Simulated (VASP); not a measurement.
# RuCl2 (C2/m) in VASP: a series of runs

One crystal, RuCl2, is run at these levels: r2SCAN+U; tasks: single point.

All numbers are computed with VASP 6.6.1; they aren't measurements. Logs are shortened: lines on timing, memory, paths and dates and some standing lists are left out, and cuts for length are marked.

## (1) The structure

The structure is monoclinic, space group C2/m (No. 12). Conventional cell: a = 6.271 Å, b = 3.844 Å, c = 4.422 Å, α = 90.00°, β = 90.04°, γ = 90.00°. Ru (site symmetry 2/m) has 6 Cl at 2.34 to 2.59 Å as nearest neighbours. Cl (site symmetry m) is surrounded by 3 Ru at 2.34 to 2.59 Å.

The cell comes from a database or a generator and needn't be the stable form of this composition.

## (2) Single point, r2SCAN+U, collinear spin, ferromagnetic start

Input file INCAR:

```
SYSTEM = RuCl2
PREC = Accurate
ENCUT = 520
EDIFF = 1E-6
ISMEAR = 0
SIGMA = 0.05
LREAL = .False.
LASPH = .True.
NELM = 60
ALGO = Normal
ISIF = 2
LWAVE = .False.
LCHARG = .True.
ISPIN = 2
MAGMOM = 1 0 0
LORBIT = 11
LMAXMIX = 4
LDAU = .True.
LDAUTYPE = 2
LDAUL = 2 -1
LDAUU = 3 0
LDAUJ = 0 0
LDAUPRINT = 1
METAGGA = R2SCAN
LMIXTAU = .True.
LELF = .True.
LVHAR = .True.
NBANDS = 25
```

Input file KPOINTS:

```
Automatic mesh
0
Gamma
  6 6 4
  0 0 0
```

Input file POSCAR:

```
RuCl2
1.0
    3.1354005500     -1.9220629100      0.0000000000
    3.1354005500      1.9220629100      0.0000000000
   -0.0030868400      0.0000000000      4.4215722700
Ru Cl
1 2
Direct
    0.0000000000      0.0000000000      0.0000000000
    0.6879000000      0.6879000000      0.2889000000
    0.3121000000      0.3121000000      0.7111000000
```

Potentials or basis: VASP PAW PBE potentials, release 64 (Ru_pv, Cl).

The run is started by

```
> cat potpaw_PBE.64/Ru_pv/POTCAR potpaw_PBE.64/Cl/POTCAR > POTCAR
> mpirun -np 1 vasp_std > vasp.out
```

OUTCAR:

```text
SYSTEM = RuCl2
   PREC = Accurate
   ENCUT = 520
   EDIFF = 1E-6
   ISMEAR = 0
   LREAL = .False.
   LASPH = .True.
   NELM = 60
   ISIF = 2
   ISPIN = 2
   LORBIT = 11
   METAGGA = R2SCAN

 ion  position               nearest neighbor table
   1  0.000  0.000  0.000-   2 2.34   3 2.34   2 2.59   2 2.59   3 2.59   3 2.59
   2  0.688  0.688  0.289-   1 2.34   1 2.59   1 2.59
   3  0.312  0.312  0.711-   1 2.34   1 2.59   1 2.59

  LATTYP: Found a base centered monoclinic cell.
 ALAT       =     6.2708011000
 B/A-ratio  =     0.6130198931
 C/A-ratio  =     0.7051050220
 COS(beta)  =    -0.0006981316

  Lattice vectors:

 A1 = (   3.1354005500,  -1.9220629100,   0.0000000000)
 A2 = (   3.1354005500,   1.9220629100,   0.0000000000)
 A3 = (  -0.0030868400,   0.0000000000,   4.4215722700)

Analysis of symmetry for initial positions (statically):
=====================================================================
 Subroutine PRICEL returns:
 Original cell was already a primitive cell.

 Routine SETGRP: Setting up the symmetry group for a
 base centered monoclinic supercell.

 Subroutine GETGRP returns: Found  4 space group operations
 (whereof  4 operations were pure point group operations)
 out of a pool of  4 trial point group operations.

The static configuration has the point symmetry C_2h.

Analysis of symmetry for dynamics (positions and initial velocities):
=====================================================================
 Subroutine PRICEL returns:
 Original cell was already a primitive cell.

 Routine SETGRP: Setting up the symmetry group for a
 base centered monoclinic supercell.

 Subroutine GETGRP returns: Found  4 space group operations
 (whereof  4 operations were pure point group operations)
 out of a pool of  4 trial point group operations.

The dynamic configuration has the point symmetry C_2h.

Analysis of structural, dynamic, and magnetic symmetry:
=====================================================================
 Subroutine PRICEL returns:
 Original cell was already a primitive cell.

 Routine SETGRP: Setting up the symmetry group for a
 base centered monoclinic supercell.

 Subroutine GETGRP returns: Found  4 space group operations
 (whereof  4 operations were pure point group operations)
 out of a pool of  4 trial point group operations.

The overall configuration has the point symmetry C_2h.

 Subroutine INISYM returns: Found  4 space group operations
 (whereof  4 operations are pure point group operations),
 and found     1 'primitive' translations

----------------------------------------------------------------------------------------

                                     Primitive cell

  volume of cell :      53.2927

  direct lattice vectors                    reciprocal lattice vectors
     3.135400550 -1.922062910  0.000000000     0.159469258 -0.260137167  0.000111331
     3.135400550  1.922062910  0.000000000     0.159469258  0.260137167  0.000111331
    -0.003086840  0.000000000  4.421572270     0.000000000  0.000000000  0.226163894

  length of vectors
     3.677643599  3.677643599  4.421573348     0.305125879  0.305125879  0.226163894

  position of ions in fractional coordinates (direct lattice)
     0.000000000  0.000000000  0.000000000
     0.687900000  0.687900000  0.288900000
     0.312100000  0.312100000  0.711100000

  ion indices of the primitive-cell ions
   primitive index   ion index
                 1           1
                 2           2
                 3           3
[... 84 lines left out ...]
   NUPDOWN=      -1.0000    fix difference up-down
   EMIN   =  10.00;   EMAX   =-10.00  energy-range for DOS
   EFERMI =   0.00;   METHOD = LEGACY
   ISMEAR =     0;   SIGMA  =   0.05  broadening in eV -4-tet -1-fermi 0-gaus
   EFERMI_NEDOS =   21; number of points for ismear=-14 and -15
   IALGO  =     38    algorithm
   IMIX   =      4    mixing-type and parameters
     AMIX     =   0.40;   BMIX     =  1.00
     AMIX_MAG =   1.60;   BMIX_MAG =  1.00
  volume/ion in A,a.u.               =      17.76       119.88
  Fermi-wavevector in a.u.,A,eV,Ry     =   1.321007  2.496341 23.742969  1.745059
  Thomas-Fermi vector in A             =   2.450792
   LORBIT       =     11    0 simple, 1 ext, 2 COOP (PROOUT), +10 PAW based schemes
 LDA+U is selected, type is set to LDAUTYPE =  2
   angular momentum for each species LDAUL =     2   -1
   U (eV)           for each species LDAUU =   3.0  0.0
   J (eV)           for each species LDAUJ =   0.0  0.0
   METAGGA = R2SCAN    functional components
   LHFCALC =     F    Hartree Fock is set to
   AEXX    =    0.0000 exact exchange contribution
   IVDW    =     0    specifies the selected vdW correction
   LEPSILON=     F    determine dielectric tensor
   LRPA    =     F    only Hartree local field effects (RPA)
 spin polarized calculation
 Gauss-broadening in eV      SIGMA  =   0.05
  energy-cutoff  :      520.00
  volume of cell :       53.29
 maximum number of plane-waves:      1450
   NGX = 13   NGY = 13   NGZ = 17

 number of electron      27.9999995 magnetization       0.1644934

 Free energy of the ion-electron system (eV)
  ---------------------------------------------------
  ext. energy  EPLUGINS =         0.00000000
  ---------------------------------------------------
  free energy    TOTEN  =       -42.64337209 eV

  energy without entropy =      -42.63879172  energy(sigma->0) =      -42.64108191

atom =   1  type =  1  l = 2

 onsite density matrix

spin component  1

  0.6086 -0.3321  0.0000  0.0000  0.0000
 -0.3321  0.4429  0.0000  0.0000  0.0000
  0.0000  0.0000  0.8693  0.0218 -0.0131
  0.0000  0.0000  0.0218  0.4552  0.2978
  0.0000  0.0000 -0.0131  0.2978  0.6561

spin component  2

  0.5965 -0.3349  0.0000  0.0000  0.0000
 -0.3349  0.4551  0.0000  0.0000  0.0000
  0.0000  0.0000  0.8687  0.0269 -0.0166
  0.0000  0.0000  0.0269  0.4521  0.2965
  0.0000  0.0000 -0.0166  0.2965  0.6596

 occupancies and eigenvectors

  o =  0.1835  v =  0.0000  0.0000  0.0000  0.0000  0.0000 -0.6299 -0.7767  0.0000  0.0000  0.0000      0.0000  0.0000  0.0000  0.0000  0.0000  0.0000  0.0000  0.0000  0.0000  0.0000
  o =  0.1835  v = -0.6156 -0.7881  0.0000  0.0000  0.0000  0.0000  0.0000  0.0000  0.0000  0.0000      0.0000  0.0000  0.0000  0.0000  0.0000  0.0000  0.0000  0.0000  0.0000  0.0000
  o =  0.2402  v =  0.0000  0.0000  0.0000  0.0000  0.0000  0.0000  0.0000  0.0501 -0.8146  0.5778      0.0000  0.0000  0.0000  0.0000  0.0000  0.0000  0.0000  0.0000  0.0000  0.0000
  o =  0.2403  v =  0.0000  0.0000  0.0403 -0.8117  0.5827  0.0000  0.0000  0.0000  0.0000  0.0000      0.0000  0.0000  0.0000  0.0000  0.0000  0.0000  0.0000  0.0000  0.0000  0.0000
  o =  0.8680  v = -0.7881  0.6156  0.0000  0.0000  0.0000  0.0000  0.0000  0.0000  0.0000  0.0000      0.0000  0.0000  0.0000  0.0000  0.0000  0.0000  0.0000  0.0000  0.0000  0.0000
  o =  0.8680  v =  0.0000  0.0000 -0.6693  0.4110  0.6189  0.0000  0.0000  0.0000  0.0000  0.0000      0.0000  0.0000  0.0000  0.0000  0.0000  0.0000  0.0000  0.0000  0.0000  0.0000
  o =  0.8681  v =  0.0000  0.0000  0.0000  0.0000  0.0000 -0.7767  0.6299  0.0000  0.0000  0.0000      0.0000  0.0000  0.0000  0.0000  0.0000  0.0000  0.0000  0.0000  0.0000  0.0000
  o =  0.8682  v =  0.0000  0.0000  0.0000  0.0000  0.0000  0.0000  0.0000 -0.6795  0.3962  0.6175      0.0000  0.0000  0.0000  0.0000  0.0000  0.0000  0.0000  0.0000  0.0000  0.0000
  o =  0.8722  v =  0.0000  0.0000  0.0000  0.0000  0.0000  0.0000  0.0000 -0.7320 -0.4235 -0.5337      0.0000  0.0000  0.0000  0.0000  0.0000  0.0000  0.0000  0.0000  0.0000  0.0000
  o =  0.8722  v =  0.0000  0.0000 -0.7419 -0.4150 -0.5267  0.0000  0.0000  0.0000  0.0000  0.0000      0.0000  0.0000  0.0000  0.0000  0.0000  0.0000  0.0000  0.0000  0.0000  0.0000

 number of electron      27.9999994 magnetization       0.0000151

 Free energy of the ion-electron system (eV)
  ---------------------------------------------------
  ext. energy  EPLUGINS =         0.00000000
  ---------------------------------------------------
  free energy    TOTEN  =       -35.97507236 eV

  energy without entropy =      -35.97507236  energy(sigma->0) =      -35.97507236

 E-fermi :   5.8878     XC(G=0): -11.4735

 val. band max:        5.5138293920   @ k =   0.1667  -0.0000   0.5000
 cond. band min:       7.7667172557   @ k =   0.0000   0.0000   0.0000
 fundamental gap:      2.2528878637
 Fermi energy:         5.8877766531

 spin component 1

 k-point     1 :       0.0000    0.0000    0.0000
  band No.  band energies     occupation
      1     -36.9841      1.00000
      2     -36.9797      1.00000
      3     -36.8552      1.00000
      4     -11.7669      1.00000
      5      -9.4215      1.00000
      6      -0.6399      1.00000
[... 1337 lines left out ...]
     24      19.3186      0.00000
     25      20.1725      0.00000

 [... further k-points ...]

------------------------ aborting loop because EDIFF is reached ----------------------------------------

  FORCE on cell =-STRESS in cart. coord.  units (eV):
  Direction    XX          YY          ZZ          XY          YZ          ZX
  --------------------------------------------------------------------------------------
  -------------------------------------------------------------------------------------
  Total        2.1481045     -1.6373414      3.1080120      0.0000000      0.0000000     -2.7533536
  in kB       64.5800870    -49.2246314     93.4385121      0.0000000      0.0000000    -82.7761480
  external PRESSURE =      36.2646559 kB  Pullay stress =       0.0000000 kB

 VOLUME and BASIS-vectors are now :
 -----------------------------------------------------------------------------
  energy-cutoff  :      520.00
  volume of cell :       53.29
      direct lattice vectors                 reciprocal lattice vectors
     3.135400550 -1.922062910  0.000000000     0.159469258 -0.260137167  0.000111331
     3.135400550  1.922062910  0.000000000     0.159469258  0.260137167  0.000111331
    -0.003086840  0.000000000  4.421572270     0.000000000  0.000000000  0.226163894

 POSITION                                       TOTAL-FORCE (eV/Angst)
 -----------------------------------------------------------------------------------
      0.00000      0.00000      0.00000         0.000000     -0.000000      0.000000
      4.31279      0.00000      1.27739        -1.653055      0.000000     -1.715772
      1.95492      0.00000      3.14418         1.653055      0.000000      1.715772
 -----------------------------------------------------------------------------------
    total drift:                               -0.000000     -0.000000      0.000000

  FREE ENERGIE OF THE ION-ELECTRON SYSTEM (eV)
  ---------------------------------------------------
  free  energy   TOTEN  =       -35.9750723597 eV

  energy  without entropy=      -35.9750723597  energy(sigma->0) =      -35.97507236

 total charge

# of ion       s       p       d       tot
------------------------------------------
    1        0.216   6.149   6.020  12.384
    2        1.616   3.536   0.000   5.152
    3        1.616   3.536   0.000   5.152
--------------------------------------------------
tot          3.448  13.221   6.020  22.689

 magnetization (x)

# of ion       s       p       d       tot
------------------------------------------
    1        0.000   0.000  -0.000   0.000
    2        0.000  -0.000   0.000  -0.000
    3        0.000  -0.000   0.000  -0.000
--------------------------------------------------
tot          0.000   0.000  -0.000  -0.000
```

It took 10 min on 1 thread of Intel Xeon Platinum 8375C at 2.90GHz (Ice Lake), shared host; peak memory 0.26 GiB.

What came out:

```
Free energy                                           : -35.9751 eV
Pressure                                              : 3.6 GPa
Largest force                                         : 2.383 eV/Å
Band gap on the k mesh                                : 2.25 eV, indirect (least direct gap 2.35 eV)
Net moment                                            : 0.00 μB per cell
Valence electrons inside the program's atomic spheres : Ru 12.38; Cl 5.15
```

Forces on the atoms (eV/Å):
```
Ru   0.000  0.000  0.000
Cl  -1.653  0.000 -1.716
Cl   1.653  0.000  1.716
```

Eigenvalues of the final occupation matrices:
| site | spin | trace | eigenvalues |
| --- | --- | --- | --- |
| site 1 d | 1 | 3.03 | 0.18 0.24 0.87 0.87 0.87 |
| site 1 d | 2 | 3.03 | 0.18 0.24 0.87 0.87 0.87 |

Caveat: the PAW data sets were made with another functional, which shifts forces and pressure a little. The state reached can hang on the start; a lower one may exist.

## (3) Single point, r2SCAN+U, collinear spin, antiferromagnetic start

Input file INCAR:

```
SYSTEM = RuCl2
  PREC = Accurate
  ENCUT = 520
  EDIFF = 1E-7
  ISMEAR = 0
  SIGMA = 0.05
  LREAL = .False.
  LASPH = .True.
  NELM = 100
  ALGO = Normal
  ISIF = 2
  LWAVE = .False.
  LCHARG = .False.
  ISPIN = 2
  MAGMOM = 1 -1 0 0 0 0
  LORBIT = 11
  LMAXMIX = 4
  LDAU = .True.
  LDAUTYPE = 2
  LDAUL = 2 -1
  LDAUU = 3 0
  LDAUJ = 0 0
  LDAUPRINT = 1
  METAGGA = R2SCAN
  LMIXTAU = .True.
  NBANDS = 41
```

Input file KPOINTS:

```
regular mesh
0
Gamma
  3 5 4
  0 0 0
```

Input file POSCAR:

```
RuCl2
1.0
    6.2708011000      0.0000000000      0.0000000000
    0.0000000000      3.8441258200      0.0000000000
   -0.0030868400      0.0000000000      4.4215722700
Ru Cl
2 4
Direct
    0.0000000000      0.0000000000      0.0000000000
    0.5000000000      0.5000000000      0.0000000000
    0.6879000000      0.0000000000      0.2889000000
    0.1879000000      0.5000000000      0.2889000000
    0.3121000000      0.0000000000      0.7111000000
    0.8121000000      0.5000000000      0.7111000000
```

Potentials or basis: VASP PAW PBE potentials, release 64 (Ru_pv, Cl).

The run is started by

```
> cat potpaw_PBE.64/Ru_pv/POTCAR potpaw_PBE.64/Cl/POTCAR > POTCAR
> mpirun -np 1 vasp_std > vasp.out
```

OUTCAR:

```text
SYSTEM = RuCl2
   PREC = Accurate
   ENCUT = 520
   EDIFF = 1E-7
   ISMEAR = 0
   LREAL = .False.
   LASPH = .True.
   NELM = 100
   ISIF = 2
   ISPIN = 2
   LORBIT = 11
   METAGGA = R2SCAN

 ion  position               nearest neighbor table
   1  0.000  0.000  0.000-   3 2.34   5 2.34   4 2.59   6 2.59   4 2.59   6 2.59
   2  0.500  0.500  0.000-   4 2.34   6 2.34   5 2.59   3 2.59   3 2.59   5 2.59
   3  0.688  0.000  0.289-   1 2.34   2 2.59   2 2.59
   4  0.188  0.500  0.289-   2 2.34   1 2.59   1 2.59
   5  0.312  0.000  0.711-   1 2.34   2 2.59   2 2.59
   6  0.812  0.500  0.711-   2 2.34   1 2.59   1 2.59
[... 2160 lines left out ...]
 -----------------------------------------------------------------------------------
      0.00000      0.00000      0.00000        -0.000000      0.000000      0.000000
      3.13540      1.92206      0.00000        -0.000000     -0.000000      0.000000
      4.31279      0.00000      1.27739        -1.581602      0.000000     -1.620056
      1.17739      1.92206      1.27739        -1.581602      0.000000     -1.620056
      1.95492      0.00000      3.14418         1.581602     -0.000000      1.620056
      5.09032      1.92206      3.14418         1.581602     -0.000000      1.620056
 -----------------------------------------------------------------------------------
    total drift:                               -0.000000     -0.000000      0.000000

  FREE ENERGIE OF THE ION-ELECTRON SYSTEM (eV)
  ---------------------------------------------------
  free  energy   TOTEN  =       -71.9686705488 eV

  energy  without entropy=      -71.9686705488  energy(sigma->0) =      -71.96867055

 total charge

# of ion       s       p       d       tot
------------------------------------------
    1        0.216   6.150   6.011  12.377
    2        0.216   6.150   6.011  12.377
    3        1.617   3.541   0.000   5.157
    4        1.617   3.541   0.000   5.157
    5        1.617   3.541   0.000   5.157
    6        1.617   3.541   0.000   5.157
--------------------------------------------------
tot          6.899  26.462  12.022  45.383

 magnetization (x)

# of ion       s       p       d       tot
------------------------------------------
    1       -0.000  -0.001   0.010   0.009
    2        0.000   0.001  -0.010  -0.009
    3        0.001  -0.004   0.000  -0.003
    4       -0.001   0.004   0.000   0.003
    5        0.001  -0.004   0.000  -0.003
    6       -0.001   0.004   0.000   0.003
--------------------------------------------------
tot          0.000   0.000   0.000   0.000
```

It took 11 min on 1 thread of Intel Xeon Platinum 8375C at 2.90GHz (Ice Lake), shared host; peak memory 0.36 GiB.

What came out:

| Property | Result |
| --- | --- |
| Free energy | -71.9687 eV |
| Pressure | 4.8 GPa |
| Largest force | 2.264 eV/Å |
| Band gap on the k mesh | 2.36 eV |
| Net moment | 0.00 μB per cell |
| Valence electrons inside the program's atomic spheres | Ru 12.38; Cl 5.16 |

Forces in eV/Å, atoms in the order of the input:
```
Ru   0.000  0.000  0.000
Ru   0.000  0.000  0.000
Cl  -1.582  0.000 -1.620
Cl  -1.582  0.000 -1.620
Cl   1.582  0.000  1.620
Cl   1.582  0.000  1.620
```

Stress tensor (GPa, compression positive):
```
 7.01  0.00 -7.57
 0.00 -2.94  0.00
-7.57  0.00 10.44
```

Eigenvalues of the final occupation matrices:
```tsv
site	spin	trace	eigenvalues
site 1 d	1	3.03	0.17 0.24 0.87 0.88 0.88
site 1 d	2	3.02	0.17 0.24 0.87 0.87 0.87
site 2 d	1	3.02	0.17 0.24 0.87 0.87 0.87
site 2 d	2	3.03	0.17 0.24 0.87 0.88 0.88
```

Caveat: the PAW data sets were made with another functional, which shifts forces and pressure a little; an odd mesh through Γ misses points on the zone boundary, where band edges often lie.
